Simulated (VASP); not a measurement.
# ZrI₂F₂: constrained RPA: how the levels kept from screening move one pair's Coulomb integrals

ZrI₂F₂, molecule in box, 5 atoms in the cell. PBE, constrained RPA for the effective Coulomb interaction; PAW potentials F_GW, Zr_sv_GW, I_GW (PBE set).

Room added around the molecule (Å): 8; Target states: HOMO and LUMO; Empty bands asked for: 443; Cutoff of the response function (eV): 80.

## Input

INCAR.step1:
```
ENCUT = 490
PREC = Accurate
ISMEAR = -1
SIGMA = 0.02
LASPH = T
EDIFF = 1E-7
GGA = PE
ALGO = Normal
NELM = 150
LWAVE = T
LCHARG = F
```

INCAR.step2, as INCAR.step1 but for:
```
- NELM = 150
+ NELM = 40
+ NELMIN = 12
+ NBANDS = 463
+ LOPTICS = T
```

INCAR.step3:
```
ENCUT = 490
PREC = Accurate
ISMEAR = -1
SIGMA = 0.02
LASPH = T
GGA = PE
ALGO = CRPA
NBANDS = 464
ENCUTGW = 80
PRECFOCK = Fast
LOCALIZED_BASIS = BLOCH
LWAVE = F
LCHARG = F
NTARGET_STATES = 20 21
```

INCAR.step4, as INCAR.step3 but for:
```
+ NCRPA_BANDS = 20 21
```

INCAR.step5 to INCAR.step6 change the same tag again: NCRPA_BANDS = 19 20 21 22, 18 19 20 21 22 23.

KPOINTS:
```
k-points
0
Gamma
  1 1 1
```

POSCAR:
```
ZrI2F2
1.0
   11.7200000000      0.0000000000      0.0000000000
    0.0000000000     11.6800000000      0.0000000000
    0.0000000000      0.0000000000     10.7500000000
F Zr I
2 1 2
Direct
    0.5604778200      0.4023159200      0.6280883700
    0.6587030700      0.3422731200      0.3733348800
    0.5535494800      0.4357234500      0.4573907000
    0.3412969300      0.3933005100      0.3719116300
    0.6071245700      0.6577268800      0.4201814000
```

Commands (each step's output is kept before the next begins):
```
cat potpaw_PBE.64/F_GW/POTCAR potpaw_PBE.64/Zr_sv_GW/POTCAR potpaw_PBE.64/I_GW/POTCAR > POTCAR
cp INCAR.step1 INCAR
mpirun -np 4 vasp_std > vasp.out
cp INCAR.step2 INCAR
mpirun -np 4 vasp_std > vasp.out
cp INCAR.step3 INCAR
mpirun -np 4 vasp_std > vasp.out
rm WFULL*.tmp
cp INCAR.step4 INCAR
mpirun -np 4 vasp_std > vasp.out
rm WFULL*.tmp
cp INCAR.step5 INCAR
mpirun -np 4 vasp_std > vasp.out
rm WFULL*.tmp
cp INCAR.step6 INCAR
mpirun -np 4 vasp_std > vasp.out
```

## Result

- Smallest screened Coulomb mean in the table (eV): 5.44
- Largest (eV): 5.49

The same integrals with different levels kept from screening:

| Transitions left out of the screening | Number of target states | Screened Coulomb mean (eV) | Screened exchange between states (eV) | Bare exchange between states (eV) |
|---|---|---|---|---|
| nothing | 2 | 5.44 | 0.23 | 0.55 |
| HOMO and LUMO (bands 20 to 21) | 2 | 5.46 | 0.29 | 0.55 |
| HOMO-1 to LUMO+1 (bands 19 to 22) | 2 | 5.47 | 0.29 | 0.55 |
| HOMO-2 to LUMO+2 (bands 18 to 23) | 2 | 5.49 | 0.31 | 0.55 |

Target levels:

| Band | Energy (eV) | Occupation |
|---|---|---|
| 20 | -6.20 | 1.00 |
| 21 | -2.53 | 0.00 |

VASP 6.6.1 took 439 s on 4 cores (AMD EPYC 7R13 (Zen 3)), a shared host.
